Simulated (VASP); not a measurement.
Here is the system:

```
CELL_PARAMETERS angstrom
      1.37246    -2.37717     0.00000
      1.37246     2.37717     0.00000
      0.00000     0.00000     4.39742
ATOMIC_POSITIONS crystal
  Tc 0.33333 0.66667 0.25000
  Tc 0.61202 0.27869 0.75000
```

All values below come from PBE GGA, VASP's PBE PAW potentials (set 64) (plane waves; VASP 6.6.1). Settings: 480 eV cut-off, 14×14×8 Γ-centred mesh, first-order Methfessel-Paxton smearing of 0.10 eV, potentials Tc_pv.

Q: Predict the energy per atom (σ→0), pressure, largest force, band gap (on the k-mesh) with the smallest direct gap where there is one.

A: 
- band gap (on the k-mesh): none (metal, semimetal or under 0.01 eV)
- energy per atom (σ→0): -10.332 eV/atom
- pressure: 1.53 GPa
- largest force: 0.483 eV/Å

Only differences to runs with the same potentials and settings are physical.

The compound is Tc in the hcp structure. This cell was strained or had an atom moved on purpose.
